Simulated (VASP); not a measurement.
Output of a VASP run:

OSZICAR:
```
       N       E                     dE             d eps       ncg     rms          rms(c)
DAV:   1     0.211386615155E+03    0.21139E+03   -0.10395E+04  1584   0.113E+03
DAV:   2     0.851877747043E+01   -0.20287E+03   -0.19841E+03  1856   0.305E+02
DAV:   3    -0.965606515030E+01   -0.18175E+02   -0.18083E+02  2032   0.996E+01
DAV:   4    -0.101824512419E+02   -0.52639E+00   -0.52591E+00  2108   0.209E+01
DAV:   5    -0.101913580513E+02   -0.89068E-02   -0.89062E-02  2042   0.238E+00    0.407E+00
DAV:   6    -0.100512915081E+02    0.14007E+00   -0.34395E-01  2010   0.454E+00    0.270E+00
DAV:   7    -0.100414127223E+02    0.98788E-02   -0.13506E-01  1960   0.205E+00    0.912E-01
DAV:   8    -0.100397138605E+02    0.16989E-02   -0.19858E-02  1824   0.131E+00    0.206E-01
DAV:   9    -0.100397105696E+02    0.32909E-05   -0.18749E-03  1740   0.344E-01    0.672E-02
DAV:  10    -0.100397131489E+02   -0.25793E-05   -0.16090E-04  1856   0.107E-01    0.231E-02
DAV:  11    -0.100397166938E+02   -0.35449E-05   -0.21038E-05  1914   0.275E-02    0.851E-03
DAV:  12    -0.100397158200E+02    0.87379E-06   -0.60994E-06  1760   0.185E-02    0.271E-03
DAV:  13    -0.100397158689E+02   -0.48945E-07   -0.43248E-07  1664   0.414E-03
   1 F= -.10039716E+02 E0= -.10039716E+02  d E =0.000000E+00
```

### OUTCAR
```
------------------------ aborting loop because EDIFF is reached ----------------------------------------
  FORCE on cell =-STRESS in cart. coord.  units (eV):
  Direction    XX          YY          ZZ          XY          YZ          ZX
  --------------------------------------------------------------------------------------
  Total        0.0114663      0.0114663     -0.0084423     -0.0000000      0.0000000      0.0000000
  in kB        0.1554163      0.1554163     -0.1144278     -0.0000000      0.0000000      0.0000000
  external PRESSURE =       0.0654683 kB  Pullay stress =       0.0000000 kB
  volume of cell :      118.21
      direct lattice vectors                 reciprocal lattice vectors
     2.229627600  1.287275756  6.864093623     0.224252696  0.129472358  0.048561892
    -2.229627600  1.287275756  6.864093623    -0.224252696  0.129472358  0.048561892
     0.000000000 -2.574552411  6.864093612     0.000000000 -0.258944717  0.048561875
 POSITION                                       TOTAL-FORCE (eV/Angst)
 -----------------------------------------------------------------------------------
      0.00000      0.00000      0.00000         0.000000      0.000000      0.000000
      0.00000     -0.00000     15.60160         0.000000      0.000000     -0.014548
      0.00000     -0.00000      4.99068         0.000000     -0.000000      0.014548
 -----------------------------------------------------------------------------------
    total drift:                                0.000000      0.000000      0.000000
  FREE ENERGIE OF THE ION-ELECTRON SYSTEM (eV)
  ---------------------------------------------------
  free  energy   TOTEN  =       -10.0397158689 eV

  energy  without entropy=      -10.0397158689  energy(sigma->0) =      -10.03971587

 total charge

# of ion       s       p       d       tot
------------------------------------------
    1        1.496   0.531   9.836  11.862
    2        1.522   2.756   0.014   4.292
    3        1.522   2.756   0.014   4.292
--------------------------------------------------
tot          4.539   6.044   9.863  20.446
```
(Selected blocks of OUTCAR.)

File POSCAR:
```
PbI2
1
    2.2296276001     1.2872757556     6.8640936228
   -2.2296276001     1.2872757556     6.8640936228
    0.0000000000    -2.5745524109     6.8640936115
Pb I
1 2
Direct
  1.0000000000   1.0000000000   0.0000000000
  0.7576433183   0.7576433183   0.7576433183
  0.2423566817   0.2423566817   0.2423566817
```

Reconstruct the remaining input files.

This is not unique; one that fits is the input of the run itself, LDA (Ceperley-Alder, Perdew-Zunger), plane waves, VASP's LDA PAW potentials (set 64).

### INCAR
```
! general
SYSTEM  = PbI2
PREC    = Accurate
ENCUT   = 400
LREAL   = .FALSE.
LASPH   = .TRUE.

! electronic loop
EDIFF   = 1E-7
NELM    = 100
ALGO    = Normal
LMAXMIX = 4

! smearing
ISMEAR  = -5

! ions
ISIF    = 2

! output
LWAVE   = .FALSE.
LCHARG  = .TRUE.
LORBIT  = 11
NEDOS   = 601

! other
LEFG    = .TRUE.
```

### KPOINTS
```
Automatic mesh
0
Gamma
7 7 7
0 0 0
```

POTCAR, in this order: Pb_d I (LDA.64 set). Program: vasp_std.

The structure comes from a computed database's PbI2 entry (R-3m); how it stands against other phases isn't given here. It was relaxed first, which changed the volume by -13 %.
